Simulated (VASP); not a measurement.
# BaHg (Pm-3m) in VASP: further runs

The runs below take BaHg through single point, with r2SCAN.

Everything below comes from runs of VASP 6.6.1. Logs are shortened: lines on timing, memory, paths and dates and some standing lists are left out, and cuts for length are marked.

### 1 The structure

It takes space group Pm-3m (No. 221, cubic). The conventional cell has a = 3.622 Å, b = 3.622 Å, c = 3.622 Å, α = 90.00°, β = 90.00°, γ = 90.00°. Ba (site symmetry m-3m) is surrounded by 8 Hg at 3.14 Å. Hg (site symmetry m-3m) is surrounded by 8 Ba at 3.14 Å.

The cell was built by a generator and needn't be a form met in nature.

### 2 Single point, r2SCAN

File POSCAR:

```
BaHg
1.0
    3.6219859337      0.0000000000      0.0000000000
    0.0000000000      3.6219859337      0.0000000000
    0.0000000000      0.0000000000      3.6219859337
Ba Hg
1 1
Direct
    0.0000000000      0.0000000000      0.0000000000
    0.5000000000      0.5000000000      0.5000000000
```

File INCAR.step1:

```
SYSTEM = BaHg
ALGO     = Normal         ! electronic algorithm
EDIFF    = 1E-4           ! SCF threshold, eV
ENCUT    = 520            ! plane-wave cutoff, eV
GGA      = PE             ! functional
ISMEAR   = -1             ! smearing method
LASPH    = .True.         ! aspherical terms in the spheres
LCHARG   = .False.        ! write CHGCAR
LREAL    = .False.        ! projectors in reciprocal space
LWAVE    = .True.         ! write WAVECAR
NBANDS   = 18             ! bands
NELM     = 100            ! most SCF steps
PREC     = Accurate       ! precision mode
SIGMA    = 0.05           ! smearing width, eV
```

File INCAR.step2:

```
SYSTEM = BaHg
ALGO     = Normal         ! electronic algorithm
EDIFF    = 1E-7           ! SCF threshold, eV
ENCUT    = 520            ! plane-wave cutoff, eV
ISIF     = 2              ! what is computed and relaxed
ISMEAR   = -1             ! smearing method
ISTART   = 1            
LASPH    = .True.         ! aspherical terms in the spheres
LCHARG   = .True.         ! write CHGCAR
LELF     = .True.         ! ELF
LMIXTAU  = .True.       
LREAL    = .False.        ! projectors in reciprocal space
LVHAR    = .True.       
LWAVE    = .False.        ! write WAVECAR
METAGGA  = R2SCAN         ! meta-GGA
NBANDS   = 18             ! bands
NELM     = 100            ! most SCF steps
PREC     = Accurate       ! precision mode
SIGMA    = 0.05           ! smearing width, eV
```

File KPOINTS:

```
k-points
0
Gamma
  5 5 5
  0 0 0
```

Potentials or basis: VASP PAW PBE potentials, release 64 (Ba_sv, Hg).

Run with:

```console
cat potpaw_PBE.64/Ba_sv/POTCAR potpaw_PBE.64/Hg/POTCAR > POTCAR
cp INCAR.step1 INCAR
mpirun -np 1 vasp_std > vasp.out
cp INCAR.step2 INCAR
mpirun -np 1 vasp_std > vasp.out
```

OUTCAR:

```text
SYSTEM = BaHg
   EDIFF = 1E-7
   ENCUT = 520
   ISIF = 2
   ISMEAR = -1
   ISTART = 1
   LASPH = .True.
   LREAL = .False.
   METAGGA = R2SCAN
   NELM = 100
   PREC = Accurate

 ion  position               nearest neighbor table
   1  0.000  0.000  0.000-   2 3.14   2 3.14   2 3.14   2 3.14   2 3.14   2 3.14   2 3.14   2 3.14

   2  0.500  0.500  0.500-   1 3.14   1 3.14   1 3.14   1 3.14   1 3.14   1 3.14   1 3.14   1 3.14

  LATTYP: Found a simple cubic cell.
 ALAT       =     3.6219859337

  Lattice vectors:

 A1 = (   3.6219859337,   0.0000000000,   0.0000000000)
 A2 = (   0.0000000000,   3.6219859337,   0.0000000000)
 A3 = (   0.0000000000,   0.0000000000,   3.6219859337)

Analysis of symmetry for initial positions (statically):
=====================================================================
 Subroutine PRICEL returns:
 Original cell was already a primitive cell.

 Routine SETGRP: Setting up the symmetry group for a
 simple cubic supercell.

 Subroutine GETGRP returns: Found 48 space group operations
 (whereof 48 operations were pure point group operations)
 out of a pool of 48 trial point group operations.

The static configuration has the point symmetry O_h .

Analysis of symmetry for dynamics (positions and initial velocities):
=====================================================================
 Subroutine PRICEL returns:
 Original cell was already a primitive cell.

 Routine SETGRP: Setting up the symmetry group for a
 simple cubic supercell.

 Subroutine GETGRP returns: Found 48 space group operations
 (whereof 48 operations were pure point group operations)
 out of a pool of 48 trial point group operations.

The dynamic configuration has the point symmetry O_h .

 Subroutine INISYM returns: Found 48 space group operations
 (whereof 48 operations are pure point group operations),
 and found     1 'primitive' translations

----------------------------------------------------------------------------------------

                                     Primitive cell

  volume of cell :      47.5160

  direct lattice vectors                    reciprocal lattice vectors
     3.621985934  0.000000000  0.000000000     0.276091630  0.000000000  0.000000000
     0.000000000  3.621985934  0.000000000     0.000000000  0.276091630  0.000000000
     0.000000000  0.000000000  3.621985934     0.000000000  0.000000000  0.276091630

  length of vectors
     3.621985934  3.621985934  3.621985934     0.276091630  0.276091630  0.276091630

[... 64 lines left out ...]
   NELM   =    100;   NELMIN=  2; NELMDL=  0     # of ELM steps
   EDIFF  = 0.1E-06   stopping-criterion for ELM
   LREAL  =      F    real-space projection
   EDIFFG = 0.1E-05   stopping-criterion for IOM
   NSW    =      0    number of steps for IOM
   IBRION =     -1    ionic relax: 0-MD 1-quasi-New 2-CG
   NFREE  =      0    steps in history (QN), initial steepest desc. (CG)
   ISIF   =      2    stress and relaxation
   ISYM   =      2    0-nonsym 1-usesym 2-fastsym
   POTIM  = 0.5000    time-step for ionic-motion
   TEBEG  =    0.0;   TEEND  =   0.0 temperature during run
   PSTRESS=    0.0 pullay stress
   NELECT =      22.0000    total number of electrons
   NUPDOWN=      -1.0000    fix difference up-down
   EMIN   =  10.00;   EMAX   =-10.00  energy-range for DOS
   EFERMI =   0.00;   METHOD = LEGACY
   ISMEAR =    -1;   SIGMA  =   0.05  broadening in eV -4-tet -1-fermi 0-gaus
   EFERMI_NEDOS =   21; number of points for ismear=-14 and -15
   IALGO  =     38    algorithm
   IMIX   =      4    mixing-type and parameters
     AMIX     =   0.40;   BMIX     =  1.00
     AMIX_MAG =   1.60;   BMIX_MAG =  1.00
  volume/ion in A,a.u.               =      23.76       160.33
  Fermi-wavevector in a.u.,A,eV,Ry     =   1.266492  2.393322 21.823757  1.604001
  Thomas-Fermi vector in A             =   2.399689
   LORBIT       =      0    0 simple, 1 ext, 2 COOP (PROOUT), +10 PAW based schemes
   METAGGA = R2SCAN    functional components
   LHFCALC =     F    Hartree Fock is set to
   AEXX    =    0.0000 exact exchange contribution
   IVDW    =     0    specifies the selected vdW correction
   LEPSILON=     F    determine dielectric tensor
   LRPA    =     F    only Hartree local field effects (RPA)
 non-spin polarized calculation
  energy-cutoff  :      520.00
  volume of cell :       47.52
 maximum number of plane-waves:      1309
 NGX is ok and might be reduce to    28
   NGX = 13   NGY = 13   NGZ = 13

 number of electron      21.9999997 magnetization

 Free energy of the ion-electron system (eV)
  ---------------------------------------------------
  ext. energy  EPLUGINS =         0.00000000
  ---------------------------------------------------
  free energy    TOTEN  =       -75.23470609 eV

  energy without entropy =      -75.22204211  energy(sigma->0) =      -75.22837410

 E-fermi :   5.5401     XC(G=0): -11.8004

 val. band max:        5.2648569806   @ k =   0.4000   0.4000   0.2000
 cond. band min:       5.5846926388   @ k =   0.4000   0.2000   0.2000
 fundamental gap:      0.3198356581
 Fermi energy:         5.5400941165

 k-point     1 :       0.0000    0.0000    0.0000
  band No.  band energies     occupation
      1     -23.8410      2.00000
      2      -8.1026      2.00000
      3      -8.1026      2.00000
      4      -8.1026      2.00000
      5      -3.6412      2.00000
      6      -3.6412      2.00000
[... 187 lines left out ...]
      5      -2.8599      2.00000
      6      -2.6260      2.00000
[... 10 lines left out ...]
     17      17.4636      0.00000
     18      17.4636      0.00000

------------------------ aborting loop because EDIFF is reached ----------------------------------------

  FORCE on cell =-STRESS in cart. coord.  units (eV):
  Direction    XX          YY          ZZ          XY          YZ          ZX
  --------------------------------------------------------------------------------------
  -------------------------------------------------------------------------------------
  Total        9.5642088      9.5642088      9.5642088     -0.0000000     -0.0000000     -0.0000000
  in kB      322.4923021    322.4923021    322.4923021     -0.0000000     -0.0000000     -0.0000000
  external PRESSURE =     322.4923021 kB  Pullay stress =       0.0000000 kB

 VOLUME and BASIS-vectors are now :
 -----------------------------------------------------------------------------
  energy-cutoff  :      520.00
  volume of cell :       47.52
      direct lattice vectors                 reciprocal lattice vectors
     3.621985934  0.000000000  0.000000000     0.276091630  0.000000000  0.000000000
     0.000000000  3.621985934  0.000000000     0.000000000  0.276091630  0.000000000
     0.000000000  0.000000000  3.621985934     0.000000000  0.000000000  0.276091630

 POSITION                                       TOTAL-FORCE (eV/Angst)
 -----------------------------------------------------------------------------------
      0.00000      0.00000      0.00000         0.000000      0.000000      0.000000
      1.81099      1.81099      1.81099         0.000000      0.000000      0.000000
 -----------------------------------------------------------------------------------
    total drift:                                0.000000      0.000000      0.000000

  FREE ENERGIE OF THE ION-ELECTRON SYSTEM (eV)
  ---------------------------------------------------
  free  energy   TOTEN  =       -75.2347060861 eV

  energy  without entropy=      -75.2220421107  energy(sigma->0) =      -75.22837410
```

OSZICAR.step1:

```text
N       E                     dE             d eps       ncg     rms          rms(c)
DAV:   1     0.153643236574E+03    0.15364E+03   -0.11117E+04   360   0.117E+03
DAV:   2     0.401729654735E+01   -0.14963E+03   -0.14323E+03   390   0.276E+02
DAV:   3    -0.177602005667E+01   -0.57933E+01   -0.57045E+01   476   0.552E+01
DAV:   4    -0.184653537252E+01   -0.70515E-01   -0.70448E-01   390   0.501E+00
DAV:   5    -0.184808873162E+01   -0.15534E-02   -0.15528E-02   454   0.699E-01    0.860E+00
DAV:   6    -0.137377333915E+01    0.47432E+00   -0.12243E+00   398   0.106E+01    0.477E+00
DAV:   7    -0.134704513580E+01    0.26728E-01   -0.67944E-02   388   0.184E+00    0.260E+00
DAV:   8    -0.133813890424E+01    0.89062E-02   -0.11319E-02   496   0.103E+00    0.248E-01
DAV:   9    -0.133810500330E+01    0.33901E-04   -0.43496E-04   418   0.200E-01
   1 F= -.13381050E+01 E0= -.13310237E+01  d E =-.141627E-01
```

Run time: 18 s. Hardware: 1 thread of Intel Xeon 6975P-C (Granite Rapids), shared host; peak memory 0.16 GiB.

What came out:

- Free energy: -75.2347 eV
- Pressure: 32.2 GPa
- Band gap on the k mesh: none (metal or under the smearing width)

Levels at points of the mesh, in eV from the Fermi level:
```tsv
k point	band 6	band 7	band 8	band 9	band 10	band 11	band 12	band 13	band 14	band 15
(0.00, 0.00, 0.00)	-9.18	-8.43	-8.43	-8.43	-7.81	0.77	0.77	5.97	5.97	5.97
```

Caveat: the pressure on the cell as given is tens of GPa; the PAW data sets were made with another functional, which shifts forces and pressure a little. Spin-orbit coupling is left out, which matters for the levels of Ba, Hg.

### 3 Single point, r2SCAN

This run uses another cell than the first one, of 25.78 Å³/atom, 1.085 times its volume.

File POSCAR:

```
BaHg
1.0
    3.7220261341      0.0000000000      0.0000000000
    0.0000000000      3.7220261341      0.0000000000
    0.0000000000      0.0000000000      3.7220261341
Ba Hg
1 1
Direct
    0.0000000000      0.0000000000      0.0000000000
    0.5000000000      0.5000000000      0.5000000000
```

File INCAR.step1:

```
ALGO = Normal
EDIFF = 1E-4
ENCUT = 520
GGA = PE
ISMEAR = -1
LASPH = True
LCHARG = False
LREAL = False
LWAVE = True
NBANDS = 18
NELM = 60
PREC = Accurate
SIGMA = 0.05
```

File INCAR.step2:

```
ALGO = Normal
EDIFF = 1E-7
ENCUT = 520
ISIF = 2
ISMEAR = -1
ISTART = 1
LASPH = True
LCHARG = True
LELF = True
LMIXTAU = True
LREAL = False
LVHAR = True
LWAVE = False
METAGGA = R2SCAN
NBANDS = 18
NELM = 60
PREC = Accurate
SIGMA = 0.05
```

File KPOINTS:

```
k-points
0
Gamma
  5 5 5
```

Potentials or basis: VASP PAW PBE potentials, release 64 (Ba_sv, Hg).

Run with:

```console
cat potpaw_PBE.64/Ba_sv/POTCAR potpaw_PBE.64/Hg/POTCAR > POTCAR
cp INCAR.step1 INCAR
mpirun -np 1 vasp_std > vasp.out
cp INCAR.step2 INCAR
mpirun -np 1 vasp_std > vasp.out
```

Wall time 18 s (1 thread of Intel Xeon 6975P-C (Granite Rapids), shared host); peak memory 0.16 GiB.

Results (log left out):

* Free energy: -75.9049 eV
* Pressure: 21.5 GPa
* Band gap on the k mesh: none (metal or under the smearing width)

Levels at points of the mesh, in eV from the Fermi level:
```tsv
k point	band 8	band 9	band 10	band 11	band 12	band 13
(0.00, 0.00, 0.00)	-8.26	-8.26	-7.66	0.76	0.76	5.43
```

Caveat: so large a pressure means that the cell lies far from this level's equilibrium, or that cutoff or potentials fall short; the potentials were made for another functional, which shifts forces and pressure. The run has no spin-orbit coupling, so splittings on Ba, Hg are missing.

[end of part 1 of 3]
